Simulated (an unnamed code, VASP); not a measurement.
# W (S3(111) boundary in bcc W) in two plane-wave programs, part 2 of 3

One calculation is typed for both programs; each brings its own data sets. How far apart do they land? The structure shown is the start of the unnamed-code relaxation below; VASP solves that cell, so the two are compared at the walk's first step.

VASP 6.6.1 and the unnamed code.

So far: The starting structure; the unnamed code: relaxation, r2SCAN.

## Step 3: VASP: single point, r2SCAN, start cell

Level of this step: r2SCAN; plane waves and PAW (W) (VASP).

The same cell, functional, mesh and smearing now go to VASP, with its own data sets.

Lines of VASP's logs that name or quote its potential files are left out.

The input, INCAR:

```
SYSTEM = W
PREC = Accurate
ENCUT = 580
EDIFF = 1E-06
NELM = 200
ISMEAR = -1
SIGMA = 0.1
LREAL = .FALSE.
ALGO = All
METAGGA = R2SCAN
LASPH = .TRUE.
NBANDS = 84
LORBIT = 11
LWAVE = .FALSE.
LCHARG = .FALSE.
ISIF = 2
GGA_COMPAT = .FALSE.
LMIXTAU = .TRUE.
KPAR = 4
ISEARCH = 1
```

The input, POSCAR:

```
W
1.0
    4.4757030822      0.0000000000      0.0000000000
   -2.2378515411      3.8760725690      0.0000000000
    0.0000000000      0.0000000000     30.1855803860
W
21
Direct
    0.0000000000      0.0000000000      0.1656420031
    0.3333333333      0.6666666667      0.1959080768
    0.6666666667      0.3333333333      0.2261741505
    0.0000000000      0.0000000000      0.2564402241
    0.3333333333      0.6666666667      0.2867062978
    0.6666666667      0.3333333333      0.3169723715
    0.0000000000      0.0000000000      0.3472384452
    0.3333333333      0.6666666667      0.3775045189
    0.6666666667      0.3333333333      0.4077706257
    0.0000000000      0.0000000000      0.4380366993
    0.3333333333      0.6666666667      0.4985688467
    0.0000000000      0.0000000000      0.5288349204
    0.6666666667      0.3333333333      0.5591009941
    0.3333333333      0.6666666667      0.5893670677
    0.0000000000      0.0000000000      0.6196331414
    0.6666666667      0.3333333333      0.6498992151
    0.3333333333      0.6666666667      0.6801652888
    0.0000000000      0.0000000000      0.7104313625
    0.6666666667      0.3333333333      0.7406974361
    0.3333333333      0.6666666667      0.7709635098
    0.0000000000      0.0000000000      0.8012295835
```

The input, KPOINTS:

```
Automatic mesh
0
Gamma
6 6 1
0 0 0
```

Potentials, in the order of the species: W (PBE family, release 64).

Launch:

```console
$ mpirun -np 4 vasp_std
```

The program printed:

```text
[banner, memory and clock lines left out]
running    4 mpi-ranks, on    1 nodes
 distrk:  each k-point on    1 cores,    4 groups
 distr:  one band on    1 cores,    1 groups

 POSCAR found type information on POSCAR W
 POSCAR found :  1 types and      21 ions
|                                                                             |
|               ----> ADVICE to this user running VASP <----                  |
|                                                                             |
|     You have a (more or less) 'large supercell' and for larger cells it     |
|     might be more efficient to use real-space projection operators.         |
|     Therefore, try LREAL= Auto in the INCAR file.                           |
|     Mind: For very accurate calculation, you might also keep the            |
|     reciprocal projection scheme (i.e. LREAL=.FALSE.).                      |
|                                                                             |

|                                                                             |
|               ----> ADVICE to this user running VASP <----                  |
|                                                                             |
|     You enforced a specific xc type in the INCAR file but a different       |
|     [... a line on the potential file left out ...]
|     I HOPE YOU KNOW WHAT YOU ARE DOING!                                     |
|                                                                             |

 LDA part: xc-table for (None), standard interpolation
 POSCAR, INCAR and KPOINTS ok, starting setup
 FFT: planning ... GRIDC
 FFT: planning ... GRID_SOFT
 FFT: planning ... GRID
 WAVECAR not read
 entering main loop
       N       E                     dE             d eps       ncg     rms           ort
DAV:   1    -0.172797127202E+03   -0.17280E+03   -0.62540E+04   588   0.151E+03
DAV:   2    -0.970222526352E+03   -0.79743E+03   -0.73037E+03   588   0.337E+02
DAV:   3    -0.106627125085E+04   -0.96049E+02   -0.91480E+02   588   0.888E+01
DAV:   4    -0.107209194810E+04   -0.58207E+01   -0.56121E+01   588   0.200E+01
DAV:   5    -0.107245902061E+04   -0.36707E+00   -0.36309E+00   588   0.440E+00
SDA:   6    -0.981633921121E+03    0.90825E+02   -0.36309E+00   588   0.504E+04   0.000E+00
 gam= 0.000 g(H,U,f)=  0.463E+03 0.409E+04 0.492E+03 ort(H,U,f) = 0.000E+00 0.000E+00 0.000E+00
 gam= 0.000 trial= 0.400  step=  0.0495 mean=  0.4000
  continued last = 0.119  step=  0.0267 harm=  0.0296 4th-ord=  0.0267
  continued last = 0.053  step=  0.0250 harm=  0.0258 4th-ord=  0.0250
  continued last = 0.023  step=  0.0252 harm=  0.0250 4th-ord=  0.0253 spline=  0.0252
  continued last = 0.035  step=  0.0240 harm=  0.0244 4th-ord=  0.0242 spline=  0.0240
  steps along line     -0.40000E-04   0.40000E-04   0.40000E+00   0.11852E+00   0.52675E-01   0.23411E-01   0.35117E-01
  energies along line   0.20177E+00  -0.20177E+00   0.61357E+04   0.59740E+03   0.54633E+01  -0.62827E+02  -0.50834E+02
CGA:   7    -0.104451574227E+04   -0.62882E+02   -0.62867E+02   588   0.353E+03   0.292E+02
 gam= 0.070 g(H,U,f)=  0.121E+03 0.222E+03 0.108E+02 ort(H,U,f) = 0.122E+03-0.513E+02-0.411E+02
 gam= 0.070 trial= 0.362  step=  0.0949 mean=  0.3624
  continued last = 0.107  step=  0.0945 harm=  0.0945 4th-ord=  0.0945
  steps along line     -0.36240E-04   0.36240E-04   0.36240E+00   0.10738E+00
  energies along line   0.12882E-01  -0.12882E-01   0.11720E+03  -0.16472E+02
CGA:   8    -0.106123089100E+04   -0.16715E+02   -0.16783E+02   588   0.141E+03   0.381E+01
 gam= 0.399 g(H,U,f)=  0.186E+02 0.875E+02 0.349E+02 ort(H,U,f) = 0.168E+02-0.921E+01-0.374E+01
 gam= 0.399 trial= 0.336  step=  0.0222 mean=  0.3356
  continued last = 0.099  step=  0.0198 harm=  0.0203 4th-ord=  0.0198
  continued last = 0.044  step=  0.0194 harm=  0.0196 4th-ord=  0.0194
  continued last = 0.020  step=  0.0192 harm=  0.0193 4th-ord=  0.0194 spline=  0.0192
  continued last = 0.013  step=  0.0193 harm=  0.0194 4th-ord=  0.0194 spline=  0.0193
  steps along line     -0.33561E-04   0.33561E-04   0.33561E+00   0.99440E-01   0.44196E-01   0.19643E-01   0.13095E-01
  energies along line   0.47839E-02  -0.47839E-02   0.31400E+03   0.20544E+02   0.81148E+00  -0.13786E+01  -0.12335E+01
CGA:   9    -0.106260963670E+04   -0.13787E+01   -0.13790E+01   588   0.244E+02   0.642E+00
 gam= 0.173 g(H,U,f)=  0.136E+02 0.915E+01 0.160E+01 ort(H,U,f) = 0.164E+02-0.103E+02-0.543E+01
 gam= 0.173 trial= 0.304  step=  0.1721 mean=  0.3040
CGA:  10    -0.106479764873E+04   -0.21880E+01   -0.21058E+01   588   0.451E+02   0.275E+00
 gam= 1.851 g(H,U,f)=  0.678E+01 0.321E+02 0.627E+01 ort(H,U,f) = 0.478E+01-0.320E+01-0.130E+01
[...]
gam= 0.636 g(H,U,f)=  0.452E-02 0.862E-02 0.141E-02 ort(H,U,f) = 0.751E-03-0.152E-02 0.171E-03
 gam= 0.636 trial= 0.118  step=  0.0220 mean=  0.1178
  continued last = 0.035  step=  0.0222 harm=  0.0222 4th-ord=  0.0222
  steps along line     -0.11776E-04   0.11776E-04   0.11776E+00   0.34892E-01
  energies along line   0.16689E-06  -0.16689E-06   0.27956E-02  -0.10554E-03
CGA:  36    -0.106720689503E+04   -0.15829E-03   -0.15735E-03   588   0.899E-02  -0.163E-03
 gam= 0.617 g(H,U,f)=  0.431E-02 0.400E-02 0.676E-03 ort(H,U,f) = 0.407E-02-0.327E-02-0.967E-03
 gam= 0.617 trial= 0.108  step=  0.2058 mean=  0.1082
[...]
gam= 0.000 trial= 0.097  step=  0.0320 mean=  0.0966
CGA:  48    -0.106720938035E+04   -0.17948E-04   -0.17920E-04   588   0.104E-02  -0.856E-06
 gam= 0.931 g(H,U,f)=  0.281E-03 0.663E-03 0.990E-04 ort(H,U,f) = 0.278E-03-0.200E-03-0.785E-04
 gam= 0.931 trial= 0.090  step=  0.0495 mean=  0.0901
CGA:  49    -0.106720940619E+04   -0.25841E-04   -0.25788E-04   588   0.720E-03  -0.258E-05
 gam= 0.690 g(H,U,f)=  0.194E-03 0.480E-03 0.459E-04 ort(H,U,f) = 0.301E-03-0.285E-03-0.185E-04
 gam= 0.690 trial= 0.086  step=  0.0437 mean=  0.0860
CGA:  50    -0.106720942191E+04   -0.15721E-04   -0.15679E-04   588   0.605E-03  -0.182E-05
 gam= 0.840 g(H,U,f)=  0.168E-03 0.392E-03 0.454E-04 ort(H,U,f) = 0.249E-03-0.218E-03-0.330E-04
 gam= 0.840 trial= 0.082  step=  0.1063 mean=  0.0818
CGA:  51    -0.106720945400E+04   -0.32083E-04   -0.32062E-04   588   0.301E-03   0.190E-05
 gam= 0.498 g(H,U,f)=  0.154E-03 0.144E-03 0.286E-05 ort(H,U,f) = 0.101E-03-0.981E-04-0.101E-05
 gam= 0.498 trial= 0.084  step=  0.2530 mean=  0.0843
CGA:  52    -0.106720949384E+04   -0.39840E-04   -0.38200E-04   588   0.670E-03   0.194E-04
 gam= 2.227 g(H,U,f)=  0.130E-03 0.459E-03 0.818E-04 ort(H,U,f) = 0.658E-04-0.387E-04-0.762E-05
 gam= 2.227 trial= 0.101  step=  0.0212 mean=  0.1011
  continued last = 0.030  step=  0.0209 harm=  0.0209 4th-ord=  0.0209
  steps along line     -0.10113E-04   0.10113E-04   0.10113E+00   0.29965E-01
  energies along line   0.72179E-08  -0.72179E-08   0.10020E-03  -0.60836E-05
CGA:  53    -0.106720950126E+04   -0.74193E-05   -0.74617E-05   588   0.269E-03   0.114E-04
 gam= 0.401 g(H,U,f)=  0.132E-03 0.117E-03 0.200E-04 ort(H,U,f) = 0.189E-03-0.153E-03-0.249E-04
 gam= 0.401 trial= 0.093  step=  0.1517 mean=  0.0931
CGA:  54    -0.106720952243E+04   -0.21169E-04   -0.20722E-04   588   0.654E-03   0.151E-04
 gam= 2.436 g(H,U,f)=  0.105E-03 0.483E-03 0.667E-04 ort(H,U,f) = 0.771E-04-0.508E-04-0.111E-04
 gam= 2.436 trial= 0.099  step=  0.0351 mean=  0.0990
CGA:  55    -0.106720953426E+04   -0.11832E-04   -0.12144E-04   588   0.239E-03   0.101E-04
 gam= 0.366 g(H,U,f)=  0.944E-04 0.132E-03 0.130E-04 ort(H,U,f) = 0.127E-03-0.105E-03-0.118E-04
 gam= 0.366 trial= 0.093  step=  0.0642 mean=  0.0926
CGA:  56    -0.106720954192E+04   -0.76643E-05   -0.78045E-05   588   0.531E-03   0.988E-05
 gam= 2.219 g(H,U,f)=  0.803E-04 0.369E-03 0.825E-04 ort(H,U,f) = 0.960E-04-0.597E-04-0.263E-04
 gam= 2.219 trial= 0.090  step=  0.0431 mean=  0.0897
CGA:  57    -0.106720955348E+04   -0.11561E-04   -0.11934E-04   588   0.144E-03   0.160E-04
 gam= 0.270 g(H,U,f)=  0.644E-04 0.734E-04 0.590E-05 ort(H,U,f) = 0.159E-03-0.136E-03-0.730E-05
 gam= 0.270 trial= 0.085  step=  0.0839 mean=  0.0851
CGA:  58    -0.106720955969E+04   -0.62084E-05   -0.62128E-05   588   0.334E-03   0.897E-05
 gam= 2.326 g(H,U,f)=  0.665E-04 0.229E-03 0.393E-04 ort(H,U,f) = 0.851E-04-0.663E-04-0.979E-05
 gam= 2.326 trial= 0.085  step=  0.0483 mean=  0.0850
CGA:  59    -0.106720956807E+04   -0.83778E-05   -0.85760E-05   588   0.274E-03   0.108E-04
 gam= 0.821 g(H,U,f)=  0.526E-04 0.182E-03 0.394E-04 ort(H,U,f) = 0.147E-03-0.116E-03-0.198E-04
 gam= 0.821 trial= 0.081  step=  0.0362 mean=  0.0813
CGA:  60    -0.106720957306E+04   -0.49864E-05   -0.51257E-05   588   0.170E-03   0.614E-05
 gam= 0.621 g(H,U,f)=  0.395E-04 0.120E-03 0.106E-04 ort(H,U,f) = 0.105E-03-0.881E-04-0.111E-04
 gam= 0.621 trial= 0.077  step=  0.0674 mean=  0.0768
CGA:  61    -0.106720957890E+04   -0.58408E-05   -0.58720E-05   588   0.934E-04   0.692E-05
 gam= 0.548 g(H,U,f)=  0.311E-04 0.547E-04 0.771E-05 ort(H,U,f) = 0.474E-04-0.384E-04-0.206E-05
 gam= 0.548 trial= 0.076  step=  0.0374 mean=  0.0758
CGA:  62    -0.106720958068E+04   -0.17859E-05   -0.18163E-05   588   0.113E-03   0.167E-05
 gam= 1.213 g(H,U,f)=  0.271E-04 0.703E-04 0.159E-04 ort(H,U,f) = 0.443E-04-0.325E-04-0.101E-04
 gam= 1.213 trial= 0.072  step=  0.0889 mean=  0.0720
CGA:  63    -0.106720958584E+04   -0.51587E-05   -0.51285E-05   588   0.142E-03   0.341E-05
 gam= 1.253 g(H,U,f)=  0.199E-04 0.108E-03 0.144E-04 ort(H,U,f) = 0.321E-04-0.246E-04-0.412E-05
 gam= 1.253 trial= 0.074  step=  0.0334 mean=  0.0737
CGA:  64    -0.106720958827E+04   -0.24247E-05   -0.24414E-05   588   0.355E-04   0.106E-05
 gam= 0.250 g(H,U,f)=  0.144E-04 0.174E-04 0.366E-05 ort(H,U,f) = 0.311E-04-0.264E-04-0.358E-05
 gam= 0.250 trial= 0.070  step=  0.0618 mean=  0.0697
CGA:  65    -0.106720958938E+04   -0.11156E-05   -0.11068E-05   588   0.899E-04  -0.210E-05
 gam= 2.529 g(H,U,f)=  0.136E-04 0.638E-04 0.126E-04 ort(H,U,f) = 0.171E-04-0.147E-04-0.452E-05
 gam= 2.529 trial= 0.069  step=  0.0693 mean=  0.0689
CGA:  66    -0.106720959231E+04   -0.29280E-05   -0.29294E-05   588   0.710E-04  -0.886E-05
 gam= 0.790 g(H,U,f)=  0.144E-04 0.522E-04 0.437E-05 ort(H,U,f) = 0.176E-04-0.249E-04-0.164E-05
 gam= 0.790 trial= 0.069  step=  0.0515 mean=  0.0689
CGA:  67    -0.106720959402E+04   -0.17106E-05   -0.16485E-05   588   0.542E-04  -0.681E-05
 gam= 0.763 g(H,U,f)=  0.122E-04 0.369E-04 0.505E-05 ort(H,U,f) = 0.103E-04-0.143E-04-0.279E-05
 gam= 0.763 trial= 0.067  step=  0.0560 mean=  0.0672
CGA:  68    -0.106720959544E+04   -0.14140E-05   -0.13706E-05   588   0.404E-04  -0.790E-05
 gam= 0.746 g(H,U,f)=  0.986E-05 0.253E-04 0.530E-05 ort(H,U,f) = 0.283E-05-0.871E-05-0.202E-05
 gam= 0.746 trial= 0.066  step=  0.0293 mean=  0.0661
CGA:  69    -0.106720959601E+04   -0.57531E-06   -0.50555E-06   588   0.293E-04  -0.385E-05
 gam= 0.724 g(H,U,f)=  0.824E-05 0.193E-04 0.174E-05 ort(H,U,f) = 0.682E-05-0.884E-05-0.183E-05
 gam= 0.724 trial= 0.062  step=  0.1523 mean=  0.0624
  final corrected         step=  0.1059 harm=  0.0918 4th-ord=  0.1059
  steps along line     -0.62380E-05   0.62380E-05   0.62380E-01   0.15228E+00   0.15229E+00
  energies along line   0.16509E-09  -0.16509E-09  -0.13128E-05  -0.12294E-05  -0.12292E-05
 trl  70    -0.106720959724E+04   -0.12293E-05   -0.16266E-05   588   0.265E-04  -0.174E-04
CGA:  71    -0.106720959757E+04   -0.15624E-05   -0.16266E-05   588   0.359E-04  -0.406E-05
 gam= 1.227 g(H,U,f)=  0.679E-05 0.250E-04 0.405E-05 ort(H,U,f) = 0.194E-05-0.578E-05-0.216E-06
 gam= 1.227 trial= 0.071  step=  0.0380 mean=  0.0714
CGA:  72    -0.106720959824E+04   -0.67059E-06   -0.58763E-06   588   0.134E-04  -0.492E-05
 gam= 0.373 g(H,U,f)=  0.576E-05 0.702E-05 0.609E-06 ort(H,U,f) = 0.152E-05-0.555E-05-0.888E-06
 gam= 0.373 trial= 0.068  step=  0.1266 mean=  0.0680
 final diagonalization occupied
   1 F= -.10672096E+04 E0= -.10669562E+04  d E =-.506787E+00
```

Hardware: 4 MPI ranks of Intel Xeon Platinum 8375C at 2.90GHz (Ice Lake), shared host.

[end of part 2 of 3]

[Lines on the potential files, build, host, timing and source positions are cut from VASP's logs without a mark.]

[Logs are printed without paths, hosts, clocks, repeated set-up lines and the standing remarks that a program may print on its own settings, such as how far it seeks lower states.]

[Hosts, paths, dates, database ids (printed as entryN), source tags and the programs' standing remarks are cut or masked in the printed files.]

[VASP runs that did not converge can be left out without a line of their own.]
